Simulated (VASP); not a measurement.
Method: r2SCAN meta-GGA, VASP's PBE PAW potentials (set 64) (plane waves; VASP).

VASP ran on this input.

**KPOINTS**
```
Automatic
0
Gamma
  8 8 8
```

INCAR:
```
SYSTEM = AuAl2
PREC = Accurate
ENCUT = 520
EDIFF = 1E-6
NELM = 100
ALGO = Normal
LREAL = .FALSE.
LASPH = .TRUE.
ISMEAR = 1
SIGMA = 0.1
METAGGA = R2SCAN
LMIXTAU = .TRUE.
LMAXMIX = 6
LWAVE = .FALSE.
LCHARG = .FALSE.
IBRION = 2
ISIF = 3
NSW = 60
EDIFFG = -0.02
```

### POSCAR
```
AuAl2
1
    0.0000000000     3.0000000000     3.0000000000
    3.0000000000     0.0000000000     3.0000000000
    3.0000000000     3.0000000000     0.0000000000
Al Au
2 1
Direct
  0.2500000000   0.2500000000   0.2500000000
  0.7500000000   0.7500000000   0.7500000000
  0.0000000000   0.0000000000   0.0000000000
```

POTCAR, in this order: Al Au (PBE.64 set). Program: vasp_std.

The run wrote:

OUTCAR:
```
 ion  position               nearest neighbor table
   1  0.250  0.250  0.250-   3 2.60   3 2.60   3 2.60   3 2.60   2 3.00   2 3.00   2 3.00   2 3.00
                             2 3.00   2 3.00
   2  0.750  0.750  0.750-   3 2.60   3 2.60   3 2.60   3 2.60   1 3.00   1 3.00   1 3.00   1 3.00
                             1 3.00   1 3.00
   3  0.000  0.000  0.000-   2 2.60   2 2.60   2 2.60   1 2.60   2 2.60   1 2.60   1 2.60   1 2.60
  LATTYP: Found a face centered cubic cell.
 ALAT       =     6.0000000000
 Subroutine PRICEL returns:
 Original cell was already a primitive cell.
 Subroutine GETGRP returns: Found 48 space group operations
The static configuration has the point symmetry O_h .
The dynamic configuration has the point symmetry O_h .
 Subroutine INISYM returns: Found 48 space group operations
 Subroutine IBZKPT returns following result:
 Found     29 irreducible k-points:

 Following reciprocal coordinates:
            Coordinates               Weight
  0.000000  0.000000  0.000000      1.000000
  0.125000  0.000000  0.000000      8.000000
  0.250000  0.000000  0.000000      8.000000
  0.375000  0.000000  0.000000      8.000000
  0.500000  0.000000  0.000000      4.000000
  0.125000  0.125000  0.000000      6.000000
  0.250000  0.125000  0.000000     24.000000
  0.375000  0.125000  0.000000     24.000000
  0.500000  0.125000  0.000000     24.000000
 -0.375000  0.125000  0.000000     24.000000
 -0.250000  0.125000  0.000000     24.000000
 -0.125000  0.125000  0.000000     12.000000
  0.250000  0.250000  0.000000      6.000000
  0.375000  0.250000  0.000000     24.000000
  0.500000  0.250000  0.000000     24.000000
 -0.375000  0.250000  0.000000     24.000000
 -0.250000  0.250000  0.000000     12.000000
  0.375000  0.375000  0.000000      6.000000
  0.500000  0.375000  0.000000     24.000000
 -0.375000  0.375000  0.000000     12.000000
  0.500000  0.500000  0.000000      3.000000
...
```

File OSZICAR:
```
       N       E                     dE             d eps       ncg     rms          rms(c)
DAV:   1     0.616712820691E+01    0.61671E+01   -0.73408E+03   720   0.121E+03
DAV:   2    -0.688468582779E+02   -0.75014E+02   -0.69414E+02   812   0.208E+02
DAV:   3    -0.708840037980E+02   -0.20371E+01   -0.20074E+01   852   0.349E+01
DAV:   4    -0.709018019527E+02   -0.17798E-01   -0.17785E-01   824   0.377E+00
DAV:   5    -0.709021151715E+02   -0.31322E-03   -0.31321E-03   860   0.532E-01    0.102E+01
DAV:   6    -0.655653695024E+02    0.53367E+01   -0.90196E+00   784   0.359E+01    0.553E+00
DAV:   7    -0.654772559193E+02    0.88114E-01   -0.62611E-01   752   0.885E+00    0.240E+00
DAV:   8    -0.655431209431E+02   -0.65865E-01   -0.12947E-01   744   0.269E+00    0.584E-01
DAV:   9    -0.655220127025E+02    0.21108E-01   -0.49661E-02   736   0.188E+00    0.191E-01
DAV:  10    -0.655525635150E+02   -0.30551E-01   -0.17292E-02   716   0.115E+00    0.137E-01
DAV:  11    -0.655522237725E+02    0.33974E-03   -0.85657E-04   836   0.324E-01    0.619E-02
DAV:  12    -0.655526847375E+02   -0.46096E-03   -0.79585E-04   708   0.332E-01    0.124E-02
DAV:  13    -0.655526589966E+02    0.25741E-04   -0.18242E-04   728   0.171E-01    0.964E-03
DAV:  14    -0.655526528866E+02    0.61100E-05   -0.27692E-06   804   0.196E-02    0.637E-03
DAV:  15    -0.655526520182E+02    0.86843E-06   -0.78620E-07   428   0.963E-03
   1 F= -.65552652E+02 E0= -.65552492E+02  d E =-.655527E+02
```

File OUTCAR:
```
------------------------ aborting loop because EDIFF is reached ----------------------------------------
  FORCE on cell =-STRESS in cart. coord.  units (eV):
  Direction    XX          YY          ZZ          XY          YZ          ZX
  --------------------------------------------------------------------------------------
  Total        0.0206519      0.0206519      0.0206519     -0.0000000     -0.0000000      0.0000000
  in kB        0.6127397      0.6127397      0.6127397     -0.0000000     -0.0000000      0.0000000
  external PRESSURE =       0.6127397 kB  Pullay stress =       0.0000000 kB
  volume of cell :       54.00
      direct lattice vectors                 reciprocal lattice vectors
     0.000000000  3.000000000  3.000000000    -0.166666667  0.166666667  0.166666667
     3.000000000  0.000000000  3.000000000     0.166666667 -0.166666667  0.166666667
     3.000000000  3.000000000  0.000000000     0.166666667  0.166666667 -0.166666667
 POSITION                                       TOTAL-FORCE (eV/Angst)
 -----------------------------------------------------------------------------------
      1.50000      1.50000      1.50000        -0.000000      0.000000     -0.000000
      4.50000      4.50000      4.50000         0.000000     -0.000000      0.000000
      0.00000      0.00000      0.00000        -0.000000      0.000000      0.000000
 -----------------------------------------------------------------------------------
    total drift:                                0.000000     -0.000000      0.000000
  FREE ENERGIE OF THE ION-ELECTRON SYSTEM (eV)
  ---------------------------------------------------
  free  energy   TOTEN  =       -65.5526520182 eV

  energy  without entropy=      -65.5521718030  energy(sigma->0) =      -65.55249195

 reached required accuracy - stopping structural energy minimisation
```
(Selected blocks of OUTCAR.)

The compound is AuAl2 in the fluorite structure. The run was set to relax cell and ions, and stopped at its first step because the forces and stress at the starting lattice constant of 6.0 Å were already within the threshold. The electron count is odd and the run is not spin-polarised, which forces a metal.
